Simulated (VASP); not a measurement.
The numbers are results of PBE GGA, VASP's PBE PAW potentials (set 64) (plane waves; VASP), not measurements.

Input for VASP

File KPOINTS:
```
kpoints
0
Gamma
  12 12 12
0 0 0
```

**POSCAR**
```
HfC
1
    0.0000000000     2.3387410000     2.3560370000
    2.3819600000     0.0000000000     2.3560370000
    2.3819600000     2.3387410000     0.0000000000
Hf C
1 1
Direct
  0.0000000000   0.0000000000   0.0000000000
  0.4909530000   0.5090470000   0.5090470000
```

**INCAR**
```
SYSTEM = HfC
PREC = Accurate
ENCUT = 520
EDIFF = 1E-6
NELM = 100
ALGO = Normal
LREAL = .FALSE.
LASPH = .TRUE.
ISMEAR = 1
SIGMA = 0.1
GGA = PE
LMAXMIX = 6
LWAVE = .FALSE.
LCHARG = .FALSE.
ISIF = 2
ADDGRID = .TRUE.
```

POTCAR, in this order: Hf_pv C (PBE.64 set). Program: vasp_std.

The run wrote:

OUTCAR:
```
 ion  position               nearest neighbor table
   1  0.000  0.000  0.000-   2 2.34   2 2.34   2 2.34   2 2.36   2 2.36   2 2.43
   2  0.491  0.509  0.509-   1 2.34   1 2.34   1 2.34   1 2.36   1 2.36   1 2.43
  LATTYP: Found a face centered orthorhombic cell.
 ALAT       =     4.6774820000
 B/A-ratio  =     1.0073954320
 C/A-ratio  =     1.0184796008
 Subroutine PRICEL returns:
 Original cell was already a primitive cell.
 Subroutine GETGRP returns: Found  4 space group operations
The static configuration has the point symmetry C_2v.
The dynamic configuration has the point symmetry C_2v.
 Subroutine INISYM returns: Found  4 space group operations
 Subroutine IBZKPT returns following result:
 Found    280 irreducible k-points:

 Following reciprocal coordinates:
            Coordinates               Weight
  0.000000  0.000000  0.000000      1.000000
  0.083333 -0.000000  0.000000      8.000000
  0.166667 -0.000000  0.000000      8.000000
  0.250000 -0.000000 -0.000000      8.000000
  0.333333 -0.000000  0.000000      8.000000
  0.416667 -0.000000  0.000000      8.000000
  0.500000 -0.000000 -0.000000      4.000000
...
```

File OSZICAR:
```
       N       E                     dE             d eps       ncg     rms          rms(c)
DAV:   1     0.241531461344E+02    0.24153E+02   -0.78324E+03  6168   0.121E+03
DAV:   2    -0.224026355392E+02   -0.46556E+02   -0.44171E+02  8006   0.214E+02
DAV:   3    -0.242202440965E+02   -0.18176E+01   -0.17987E+01  7922   0.327E+01
DAV:   4    -0.242367102076E+02   -0.16466E-01   -0.16450E-01  7545   0.335E+00
DAV:   5    -0.242369288443E+02   -0.21864E-03   -0.21857E-03  8155   0.317E-01    0.529E+01
DAV:   6    -0.210950700849E+02    0.31419E+01   -0.21181E+01  7019   0.232E+01    0.385E+01
DAV:   7    -0.210153984691E+02    0.79672E-01   -0.74478E-01  7326   0.637E+00    0.244E+01
DAV:   8    -0.210090469700E+02    0.63515E-02   -0.87700E-02  7057   0.278E+00    0.645E+00
DAV:   9    -0.210002028414E+02    0.88441E-02   -0.42947E-02  7035   0.122E+00    0.183E+00
DAV:  10    -0.209999757960E+02    0.22705E-03   -0.10040E-03  7430   0.278E-01    0.447E-01
DAV:  11    -0.209999584570E+02    0.17339E-04   -0.29631E-04  7127   0.116E-01    0.515E-02
DAV:  12    -0.209999559506E+02    0.25064E-05   -0.12125E-05  7247   0.296E-02    0.759E-02
DAV:  13    -0.209999551404E+02    0.81013E-06   -0.50576E-07  3896   0.807E-03
   1 F= -.20999955E+02 E0= -.20999916E+02  d E =-.117989E-03
```

OUTCAR:
```
------------------------ aborting loop because EDIFF is reached ----------------------------------------
  FORCE on cell =-STRESS in cart. coord.  units (eV):
  Direction    XX          YY          ZZ          XY          YZ          ZX
  --------------------------------------------------------------------------------------
  Total       -2.0506827     -1.1435238     -1.5475570      0.0000000      0.0000000      0.0000000
  in kB     -125.1642679    -69.7954461    -94.4557816      0.0000000      0.0000000      0.0000000
  external PRESSURE =     -96.4718319 kB  Pullay stress =       0.0000000 kB
  volume of cell :       26.25
      direct lattice vectors                 reciprocal lattice vectors
     0.000000000  2.338741000  2.356037000    -0.209911166  0.213790240  0.212220776
     2.381960000  0.000000000  2.356037000     0.209911166 -0.213790240  0.212220776
     2.381960000  2.338741000  0.000000000     0.209911166  0.213790240 -0.212220776
 POSITION                                       TOTAL-FORCE (eV/Angst)
 -----------------------------------------------------------------------------------
      0.00000      0.00000      0.00000         0.223972      0.000000      0.000000
      2.42506      2.33874      2.35604        -0.223972      0.000000      0.000000
 -----------------------------------------------------------------------------------
    total drift:                               -0.000017     -0.000000     -0.000000
  FREE ENERGIE OF THE ION-ELECTRON SYSTEM (eV)
  ---------------------------------------------------
  free  energy   TOTEN  =       -20.9999551404 eV

  energy  without entropy=      -20.9998371511  energy(sigma->0) =      -20.99991581
```
(Selected blocks of OUTCAR.)

**OUTCAR**
```
 val. band max:        5.5594422956   @ k =   0.5000   0.5000   0.0000

 cond. band min:       5.6650014504   @ k =   0.5000   0.0000   0.4167


 Fermi energy:         5.6620290796

 k-point     1 :       0.0000    0.0000    0.0000
  band No.  band energies     occupation
      1     -24.1728      2.00000
      2     -24.1564      2.00000
      3     -24.1466      2.00000
      4      -6.4645      2.00000
      5       6.5024     -0.00000
      6       6.5120     -0.00000
      7       6.5121     -0.00000
      8       6.9015     -0.00000
      9       7.1460     -0.00000
     10       7.1961     -0.00000
     11       8.8228      0.00000

 k-point     2 :       0.0833   -0.0000    0.0000
  band No.  band energies     occupation
      1     -24.2020      2.00000
      2     -24.1685      2.00000
      3     -24.1538      2.00000
      4      -6.3017      2.00000
      5       5.4838      2.03027
      6       5.8518     -0.02191
      7       5.8829     -0.00769
      8       7.2470     -0.00000
      9       7.3660     -0.00000
     10       7.6359     -0.00000
     11       9.5872      0.00000

 k-point     3 :       0.1667   -0.0000    0.0000
  band No.  band energies     occupation
      1     -24.3085      2.00000
      2     -24.1827      2.00000
      3     -24.1640      2.00000
      4      -5.8351      2.00000
      5       4.0882      2.00000
      6       4.8281      2.00000
      7       4.8723      2.00000
      8       7.7744      0.00000
      9       7.8445      0.00000
     10       8.0677      0.00000
     11      11.0633      0.00000

 k-point     4 :       0.2500   -0.0000   -0.0000
  band No.  band energies     occupation
      1     -24.4529      2.00000
      2     -24.1997      2.00000
      3     -24.1773      2.00000
      4      -5.1258      2.00000
      5       2.6547      2.00000
      6       3.9529      2.00000
      7       3.9949      2.00000
      8       8.4689      0.00000
      9       8.5731      0.00000
...
```

Unless said otherwise, spin-orbit coupling is left out, though it shifts the bands of the heavy elements here.

The compound is HfC in a distorted rock salt structure: the cubic cell is strained to an orthorhombic one, and atoms are displaced from their ideal sites. The cell was not relaxed at this level. The run gives a metal: the band maximum and minimum printed are only the mesh's levels on either side of the Fermi energy, not the edges of a gap. The run is one of a series of settings (ADDGRID = .TRUE. against the base run), some of them coarse on purpose.
